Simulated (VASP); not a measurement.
# Mesh, vacuum, cutoff and functional for V(111), part 5 of 6

How far does the level below the vacuum of V(111) depend on the numerical settings, and how far on the functional?

VASP 6.6.1, plane waves and PAW; the level of theory is named at each step.

Still holding for the runs below: The magnetic state follows from one typed start and may not be the lowest.

So far, highest filled level below the vacuum (eV): step 2 (the base run) 3.74; step 11 (a lower cutoff, ENCUT 210) 3.74; step 12 (a lower cutoff, ENCUT 280) 3.74; step 13 (another smearing width, SIGMA 0.02) 3.76; step 14 (another smearing width, SIGMA 0.4) 3.68.

### Step 16. Another level, functional LDA, disp none

This step: LDA, spin-polarised from a ferromagnetic start; plane waves and PAW (V) (VASP 6.6.1).

Beside the numerical settings stands the choice of exchange and correlation.

File INCAR:

```
SYSTEM = V
PREC = Normal
ENCUT = 350
EDIFF = 1E-06
NELM = 120
ISMEAR = 1
SIGMA = 0.1
LREAL = .FALSE.
ALGO = Normal
GGA = CA
NBANDS = 44
ISPIN = 2
MAGMOM = 2 2 2 2 2 2 2 2 2 2 2
LMAXMIX = 4
LORBIT = 11
LWAVE = .FALSE.
LCHARG = .FALSE.
KPAR = 4
IDIPOL = 3
LDIPOL = .TRUE.
DIPOL = 0.5 0.5 0.5
LVHAR = .TRUE.
LVACPOTAV = .TRUE.
```

File POSCAR:

```
V
1.0
    4.2709249584      0.0000000000      0.0000000000
    2.1354624792      3.6987295116      0.0000000000
    0.0000000000      0.0000000000     26.7179890648
V
11
Direct
    0.6666666667      0.6666666667      0.3368516986
    0.0000000000      0.0000000000      0.3694813589
    0.3333333333      0.3333333333      0.4021110192
    0.6666666667      0.6666666667      0.4347406794
    0.0000000000      0.0000000000      0.4673703397
    0.3333333333      0.3333333333      0.5000000000
    0.6666666667      0.6666666667      0.5326296603
    0.0000000000      0.0000000000      0.5652593206
    0.3333333333      0.3333333333      0.5978889808
    0.6666666667      0.6666666667      0.6305186411
    0.0000000000      0.0000000000      0.6631483014
```

File KPOINTS:

```
Automatic mesh
0
Gamma
9 9 1
0 0 0
```

PAW data sets: V (PBE family, release 64).

Command:

```
$ mpirun -np 4 vasp_std
```

The log of the run:

```text
[banner, memory and clock lines left out]
running    4 mpi-ranks, on    1 nodes
 distrk:  each k-point on    1 cores,    4 groups
 distr:  one band on    1 cores,    1 groups

 POSCAR found type information on POSCAR V
 POSCAR found :  1 types and      11 ions
|                                                                             |
|               ----> ADVICE to this user running VASP <----                  |
|                                                                             |
|     You enforced a specific xc type in the INCAR file but a different       |
|     [... a line on the potential file left out ...]
|     I HOPE YOU KNOW WHAT YOU ARE DOING!                                     |
|                                                                             |

 LDA part: xc-table for (Slater(with rela. corr.)+CA(PZ))
 , standard interpolation
 POSCAR, INCAR and KPOINTS ok, starting setup
 FFT: planning ... GRIDC
 FFT: planning ... GRID_SOFT
 FFT: planning ... GRID
 WAVECAR not read
 entering main loop
       N       E                     dE             d eps       ncg     rms          rms(c)
DAV:   1     0.362509027114E+03    0.36251E+03   -0.14474E+04  2112   0.834E+02
DAV:   2    -0.625196522009E+02   -0.42503E+03   -0.39594E+03  2112   0.246E+02
DAV:   3    -0.116577942756E+03   -0.54058E+02   -0.49644E+02  3276   0.107E+02
DAV:   4    -0.120957393477E+03   -0.43795E+01   -0.42179E+01  3360   0.418E+01
DAV:   5    -0.121113647532E+03   -0.15625E+00   -0.15369E+00  3488   0.683E+00    0.417E+01
DAV:   6    -0.217849212921E+03   -0.96736E+02   -0.94543E+02  4224   0.149E+02    0.129E+02
DAV:   7    -0.102955215371E+03    0.11489E+03   -0.30153E+02  3612   0.122E+02    0.415E+01
DAV:   8    -0.123857122989E+03   -0.20902E+02   -0.46880E+02  4216   0.194E+02    0.354E+01
DAV:   9    -0.110977763696E+03    0.12879E+02   -0.12520E+02  3976   0.100E+02    0.333E+01
DAV:  10    -0.101026037224E+03    0.99517E+01   -0.41260E+01  3656   0.560E+01    0.183E+01
DAV:  11    -0.994163358600E+02    0.16097E+01   -0.67282E+00  3616   0.219E+01    0.142E+01
DAV:  12    -0.991985539346E+02    0.21778E+00   -0.44175E+00  3824   0.181E+01    0.132E+01
DAV:  13    -0.988801751652E+02    0.31838E+00   -0.53861E+00  3576   0.184E+01    0.984E+00
DAV:  14    -0.998198888764E+02   -0.93971E+00   -0.36828E+00  3636   0.138E+01    0.970E+00
DAV:  15    -0.100186594926E+03   -0.36671E+00   -0.53878E+00  3536   0.168E+01    0.892E+00
DAV:  16    -0.100916116526E+03   -0.72952E+00   -0.25991E+00  3928   0.128E+01    0.889E+00
DAV:  17    -0.100924320000E+03   -0.82035E-02   -0.11525E+00  3680   0.836E+00    0.800E+00
DAV:  18    -0.100832692681E+03    0.91627E-01   -0.10500E+00  3496   0.830E+00    0.714E+00
DAV:  19    -0.100812670941E+03    0.20022E-01   -0.21034E-01  3576   0.412E+00    0.634E+00
DAV:  20    -0.101388783983E+03   -0.57611E+00   -0.34401E-01  3768   0.433E+00    0.663E+00
DAV:  21    -0.101244146867E+03    0.14464E+00   -0.73686E-01  3524   0.826E+00    0.349E+00
DAV:  22    -0.101459583804E+03   -0.21544E+00   -0.24558E-01  3712   0.334E+00    0.203E+00
DAV:  23    -0.101633652337E+03   -0.17407E+00   -0.24377E-01  3840   0.325E+00    0.896E-01
DAV:  24    -0.101681468580E+03   -0.47816E-01   -0.46004E-02  3368   0.187E+00    0.728E-01
DAV:  25    -0.101707437740E+03   -0.25969E-01   -0.19894E-02  3540   0.116E+00    0.491E-01
DAV:  26    -0.101730982177E+03   -0.23544E-01   -0.88221E-03  3216   0.596E-01    0.399E-01
DAV:  27    -0.101742785681E+03   -0.11804E-01   -0.70930E-03  3384   0.512E-01    0.333E-01
DAV:  28    -0.101749950368E+03   -0.71647E-02   -0.72661E-03  3548   0.612E-01    0.384E-01
DAV:  29    -0.101753090749E+03   -0.31404E-02   -0.56093E-03  3504   0.628E-01    0.161E-01
DAV:  30    -0.101754382292E+03   -0.12915E-02   -0.63997E-04  3164   0.182E-01    0.135E-01
DAV:  31    -0.101754773131E+03   -0.39084E-03   -0.10285E-03  3592   0.256E-01    0.961E-02
DAV:  32    -0.101754879559E+03   -0.10643E-03   -0.44433E-04  3608   0.167E-01    0.569E-02
DAV:  33    -0.101755046272E+03   -0.16671E-03   -0.11458E-04  3576   0.734E-02    0.371E-02
DAV:  34    -0.101755145662E+03   -0.99391E-04   -0.47813E-05  3440   0.458E-02    0.165E-02
DAV:  35    -0.101755194431E+03   -0.48769E-04   -0.14291E-05  3216   0.212E-02    0.150E-02
DAV:  36    -0.101755227497E+03   -0.33066E-04   -0.12238E-05  2936   0.263E-02    0.486E-03
DAV:  37    -0.101755249495E+03   -0.21998E-04   -0.25553E-06  2192   0.928E-03    0.378E-03
DAV:  38    -0.101755261551E+03   -0.12056E-04   -0.73025E-07  1840   0.444E-03    0.196E-03
DAV:  39    -0.101755276370E+03   -0.14819E-04   -0.15830E-06  1928   0.435E-03    0.214E-03
DAV:  40    -0.101755282099E+03   -0.57289E-05   -0.56388E-07  1784   0.253E-03    0.190E-03
DAV:  41    -0.101755285619E+03   -0.35205E-05   -0.46605E-07  1632   0.275E-03    0.753E-04
DAV:  42    -0.101755286516E+03   -0.89639E-06   -0.13140E-07  1504   0.208E-03
 [... a notice as in an earlier step ...]

   1 F= -.10175529E+03 E0= -.10175366E+03  d E =-.486814E-02  mag=     3.8266
```

Run time: 2.5 min. Hardware: 4 MPI ranks of AMD EPYC 7R13 (Zen 3), shared host; peak memory 1.2 GiB.

OUTCAR, selected parts (step 16):

```text
   NELECT =      55.0000    total number of electrons

 E-fermi :  -0.3466

 spin component 1
 k-point     1 :       0.0000    0.0000    0.0000
  band No.  band energies     occupation
    ...
     27      -0.8067      1.00000
     28      -0.6047      1.00080
     29      -0.6046      1.00080
     30      -0.4520      1.02985
     31      -0.4437      1.02184
     32      -0.1829     -0.02136
     33      -0.1829     -0.02136
     34       0.4799     -0.00000
     35       0.7521     -0.00000
     36       0.7521     -0.00000
    ...

 k-point     2 :       0.1111   -0.0000    0.0000
  band No.  band energies     occupation
    ...
     27      -0.6893      1.00001
     28      -0.6003      1.00098
     29      -0.5431      1.00894
     30      -0.4206      0.97295
     31      -0.3848      0.79824
     32      -0.1938     -0.02640
     33      -0.0439     -0.00008
     34       0.4855     -0.00000
     35       0.7051     -0.00000
     36       0.7502     -0.00000
    ...

  Total      -21.9558533    -21.9558533    -20.2240316      0.0000000      0.0000000      0.0000000
  in kB      -83.3455894    -83.3455894    -76.7715018      0.0000000      0.0000000      0.0000000
  external PRESSURE =     -81.1542269 kB  Pullay stress =       0.0000000 kB

 POSITION                                       TOTAL-FORCE (eV/Angst)
 -----------------------------------------------------------------------------------
      4.27092      2.46582      9.00000        -0.000000     -0.000000      1.839812
      0.00000      0.00000      9.87180         0.000000      0.000000      1.119690
      2.13546      1.23291     10.74360        -0.000000      0.000000     -0.329432
      4.27092      2.46582     11.61540         0.000000     -0.000000     -0.428850
      0.00000      0.00000     12.48720        -0.000000      0.000000     -0.234725
      2.13546      1.23291     13.35899         0.000000     -0.000000     -0.000000
      4.27092      2.46582     14.23079         0.000000     -0.000000      0.234725
      0.00000      0.00000     15.10259        -0.000000      0.000000      0.428850
      2.13546      1.23291     15.97439         0.000000     -0.000000      0.329432
      4.27092      2.46582     16.84619        -0.000000     -0.000000     -1.119690
      0.00000      0.00000     17.71799         0.000000      0.000000     -1.839812
 -----------------------------------------------------------------------------------
    total drift:                               -0.000001     -0.000000     -0.000079

  FREE ENERGIE OF THE ION-ELECTRON SYSTEM (eV)
  ---------------------------------------------------
  free  energy   TOTEN  =      -101.7552865157 eV

  energy  without entropy=     -101.7504183804  energy(sigma->0) =     -101.75366380

 vacuum level on the upper side and lower side of the slab         3.562         3.562

 magnetization (x)
# of ion       s       p       d       tot
------------------------------------------
    1        0.025   0.032   1.689   1.746
    2        0.006   0.049   0.065   0.120
    3       -0.011  -0.020  -0.310  -0.341
    4        0.001   0.014   0.150   0.166
    5        0.003   0.012   0.046   0.062
    6       -0.001   0.000   0.008   0.008
    7        0.003   0.012   0.046   0.062
    8        0.001   0.014   0.150   0.166
    9       -0.011  -0.020  -0.310  -0.341
   10        0.006   0.049   0.065   0.120
   11        0.025   0.032   1.689   1.746
--------------------------------------------------
tot          0.050   0.175   3.290   3.515

[... 10 parts as in an earlier step ...]

[... 13 further parts left out ...]
```

The PAW data sets were made with PBE, though LDA sets exist; this is a small mismatch.

This step gave:

```yaml
electronic_cycles: 42
free_energy_toten: -101.7553 eV
energy_at_zero_smearing: -101.7537 eV
fermi_energy: -0.3466 eV
moment_of_the_cell_from_the_last_line_of_the_log: 3.827 μB
vacuum_levels: 3.562, 3.562 eV
work_functions_of_the_upper_and_lower_face: 3.909, 3.909 eV
highest_filled_level_below_the_vacuum: 3.909 eV
```

Spin moment in the PAW sphere by atom:

| atom | spin moment in the PAW sphere (μB) |
| --- | --- |
| V1 | 1.75 |
| V2 | 0.12 |
| V3 | -0.34 |
| V4 | 0.17 |
| V5 | 0.06 |
| V6 | 0.01 |
| V7 | 0.06 |
| V8 | 0.17 |
| V9 | -0.34 |
| V10 | 0.12 |
| V11 | 1.75 |

Force by atom:

| atom | x (eV/Å) | y (eV/Å) | z (eV/Å) | size |
| --- | --- | --- | --- | --- |
| V1 | 0.00 | 0.00 | 1.84 | 1.84 |
| V2 | 0.00 | 0.00 | 1.12 | 1.12 |
| V3 | 0.00 | 0.00 | -0.33 | 0.33 |
| V4 | 0.00 | 0.00 | -0.43 | 0.43 |
| V5 | 0.00 | 0.00 | -0.23 | 0.23 |
| V6 | 0.00 | 0.00 | 0.00 | 0.00 |
| V7 | 0.00 | 0.00 | 0.23 | 0.23 |
| V8 | 0.00 | 0.00 | 0.43 | 0.43 |
| V9 | 0.00 | 0.00 | 0.33 | 0.33 |
| V10 | 0.00 | 0.00 | -1.12 | 1.12 |
| V11 | 0.00 | 0.00 | -1.84 | 1.84 |

Against the base run its depth below the vacuum changes by +0.17 eV.

### Step 17. Another level, functional PBEsol, disp none

This step: PBEsol, spin-polarised from a ferromagnetic start; plane waves and PAW (V) (VASP 6.6.1).

Edit INCAR of step 16 so:

```diff
@@ -9,3 +9,3 @@
 ALGO = Normal
-GGA = CA
+GGA = PS
 NBANDS = 44
```

POSCAR is that of step 16.

KPOINTS is that of step 16.

Command:

```
$ mpirun -np 4 vasp_std
```

The log of the run:

```text
[banner, memory and clock lines left out]
running    4 mpi-ranks, on    1 nodes
[...]
[... a notice as in an earlier step ...]

 LDA part: xc-table for (Slater+PW92), standard interpolation
 POSCAR, INCAR and KPOINTS ok, starting setup
[...]
entering main loop
       N       E                     dE             d eps       ncg     rms          rms(c)
DAV:   1     0.364902653571E+03    0.36490E+03   -0.14433E+04  2112   0.833E+02
DAV:   2    -0.585931220351E+02   -0.42350E+03   -0.39447E+03  2112   0.246E+02
DAV:   3    -0.112652546992E+03   -0.54059E+02   -0.49572E+02  3288   0.107E+02
DAV:   4    -0.117021955640E+03   -0.43694E+01   -0.41831E+01  3328   0.417E+01
[...]
DAV:  53    -0.988488785489E+02   -0.13440E-05   -0.64411E-07  1760   0.439E-03    0.150E-03
DAV:  54    -0.988488802838E+02   -0.17349E-05   -0.32997E-07  1560   0.258E-03    0.111E-03
DAV:  55    -0.988488811146E+02   -0.83075E-06   -0.26328E-07  1500   0.164E-03
 [... a notice as in an earlier step ...]

   1 F= -.98848881E+02 E0= -.98849190E+02  d E =0.927064E-03  mag=     4.2097
```

Elapsed: 3.3 min, on 4 MPI ranks; peak memory 1.5 GiB; 13 min of CPU time.

OUTCAR, selected parts (step 17):

```text
  Total      -16.8766143    -16.8766143    -15.8614406      0.0000000      0.0000000      0.0000000
  in kB      -64.0645274    -64.0645274    -60.2108737      0.0000000      0.0000000      0.0000000
  external PRESSURE =     -62.7799762 kB  Pullay stress =       0.0000000 kB

 POSITION                                       TOTAL-FORCE (eV/Angst)
 -----------------------------------------------------------------------------------
      4.27092      2.46582      9.00000        -0.000000      0.000000      1.318644
      0.00000      0.00000      9.87180         0.000000     -0.000000      1.104544
      2.13546      1.23291     10.74360        -0.000000      0.000000     -0.295416
      4.27092      2.46582     11.61540         0.000000     -0.000000     -0.394438
      0.00000      0.00000     12.48720         0.000000      0.000000     -0.240796
      2.13546      1.23291     13.35899         0.000000      0.000000     -0.000000
      4.27092      2.46582     14.23079        -0.000000      0.000000      0.240796
      0.00000      0.00000     15.10259        -0.000000      0.000000      0.394438
      2.13546      1.23291     15.97439         0.000000     -0.000000      0.295416
      4.27092      2.46582     16.84619        -0.000000      0.000000     -1.104544
      0.00000      0.00000     17.71799         0.000000     -0.000000     -1.318644
 -----------------------------------------------------------------------------------
    total drift:                               -0.000001     -0.000001     -0.000032

  FREE ENERGIE OF THE ION-ELECTRON SYSTEM (eV)
  ---------------------------------------------------
  free  energy   TOTEN  =       -98.8488811146 eV

  energy  without entropy=      -98.8498081783  energy(sigma->0) =      -98.84919014

 magnetization (x)
# of ion       s       p       d       tot
------------------------------------------
    1        0.043   0.046   2.033   2.122
    2        0.008   0.051   0.059   0.118
    3       -0.020  -0.041  -0.558  -0.619
    4        0.003   0.013   0.207   0.223
    5        0.005   0.011   0.062   0.077
    6       -0.002  -0.004  -0.031  -0.037
    7        0.005   0.011   0.062   0.077
    8        0.003   0.013   0.207   0.223
    9       -0.020  -0.041  -0.558  -0.619
   10        0.008   0.051   0.059   0.118
   11        0.043   0.046   2.033   2.122
--------------------------------------------------
tot          0.075   0.155   3.574   3.804

[... 2 parts as in an earlier step ...]

[... 1 further part left out ...]
[key lines of the parts left out:]
E-fermi :  -0.2072
```

The PAW data sets were made with PBE, which is usual practice but a small mismatch for other functionals.

Spin moment in the PAW sphere by atom:

| atom | spin moment in the PAW sphere (μB) |
| --- | --- |
| V1 | 2.12 |
| V2 | 0.12 |
| V3 | -0.62 |
| V4 | 0.22 |
| V5 | 0.08 |
| V6 | -0.04 |
| V7 | 0.08 |
| V8 | 0.22 |
| V9 | -0.62 |
| V10 | 0.12 |
| V11 | 2.12 |

Against the base run its depth below the vacuum changes by +0.06 eV.

### Step 18. Another level, functional RPBE, disp none

This step: RPBE, spin-polarised from a ferromagnetic start; plane waves and PAW (V) (VASP 6.6.1).

Edit INCAR of step 17 so:

```diff
@@ -9,3 +9,3 @@
 ALGO = Normal
-GGA = PS
+GGA = RP
 NBANDS = 44
```

POSCAR is that of step 17.

KPOINTS is that of step 17.

Command:

```
$ mpirun -np 4 vasp_std
```

The log of the run:

```text
[... set-up lines as in an earlier step ...]
 entering main loop
       N       E                     dE             d eps       ncg     rms          rms(c)
DAV:   1     0.371179195117E+03    0.37118E+03   -0.14439E+04  2112   0.834E+02
DAV:   2    -0.460106345554E+02   -0.41719E+03   -0.38822E+03  2112   0.244E+02
DAV:   3    -0.991433234092E+02   -0.53133E+02   -0.48764E+02  3340   0.105E+02
DAV:   4    -0.103383265372E+03   -0.42399E+01   -0.40459E+01  3312   0.406E+01
[...]
DAV:  54    -0.879250621020E+02   -0.23114E-05   -0.73081E-07  1744   0.389E-03    0.147E-03
DAV:  55    -0.879250632926E+02   -0.11906E-05   -0.32504E-07  1568   0.302E-03    0.104E-03
DAV:  56    -0.879250638271E+02   -0.53454E-06   -0.30790E-07  1580   0.219E-03
 [... a notice as in an earlier step ...]

   1 F= -.87925064E+02 E0= -.87925160E+02  d E =0.289664E-03  mag=     4.1572
```

It took 3.3 min on 4 MPI ranks; peak memory 1.5 GiB; 13 min of CPU time.

Parts of OUTCAR (step 18):

```text
  Total       -7.1346641     -7.1346641     -7.6544219      0.0000000      0.0000000      0.0000000
  in kB      -27.0835651    -27.0835651    -29.0565934      0.0000000      0.0000000      0.0000000
  external PRESSURE =     -27.7412412 kB  Pullay stress =       0.0000000 kB

 POSITION                                       TOTAL-FORCE (eV/Angst)
 -----------------------------------------------------------------------------------
      4.27092      2.46582      9.00000         0.000000      0.000000      0.664880
      0.00000      0.00000      9.87180        -0.000000     -0.000000      0.836794
      2.13546      1.23291     10.74360         0.000000     -0.000000     -0.434717
      4.27092      2.46582     11.61540        -0.000000      0.000000     -0.359793
      0.00000      0.00000     12.48720         0.000000      0.000000     -0.270474
      2.13546      1.23291     13.35899         0.000000      0.000000      0.000000
      4.27092      2.46582     14.23079        -0.000000     -0.000000      0.270474
      0.00000      0.00000     15.10259        -0.000000     -0.000000      0.359793
      2.13546      1.23291     15.97439        -0.000000      0.000000      0.434717
      4.27092      2.46582     16.84619         0.000000      0.000000     -0.836794
      0.00000      0.00000     17.71799         0.000000     -0.000000     -0.664880
 -----------------------------------------------------------------------------------
    total drift:                               -0.000001     -0.000001     -0.000031

  FREE ENERGIE OF THE ION-ELECTRON SYSTEM (eV)
  ---------------------------------------------------
  free  energy   TOTEN  =       -87.9250638271 eV

  energy  without entropy=      -87.9253534907  energy(sigma->0) =      -87.92516038

 magnetization (x)
# of ion       s       p       d       tot
------------------------------------------
    1        0.052   0.054   2.161   2.266
    2        0.010   0.047   0.063   0.120
    3       -0.027  -0.055  -0.725  -0.807
    4        0.005   0.012   0.254   0.272
    5        0.005   0.009   0.063   0.077
    6       -0.004  -0.010  -0.104  -0.119
    7        0.005   0.009   0.063   0.077
    8        0.005   0.012   0.254   0.272
    9       -0.027  -0.055  -0.725  -0.807
   10        0.010   0.047   0.063   0.120
   11        0.052   0.054   2.161   2.266
--------------------------------------------------
tot          0.086   0.122   3.527   3.736

[... 2 parts as in an earlier step ...]

[... 1 further part left out ...]
[key lines of the parts left out:]
E-fermi :   0.0001
```

Against the base run its depth below the vacuum changes by -0.12 eV.

(Continued in part 6 of 6.)

[Lines on the potential files, build, host, timing and source positions are cut from VASP's logs without a mark.]

[Logs are printed without paths, hosts, clocks, repeated set-up lines and the standing remarks that a program may print on its own settings, such as how far it seeks lower states.]

[Hosts, paths, dates, database ids (printed as entryN), source tags and the programs' standing remarks are cut or masked in the printed files.]

[In band tables of VASP the shares of atoms and orbitals are scaled to a sum of 1 inside the atoms' spheres.]

[Runs that stopped without an error message from VASP are left out.]
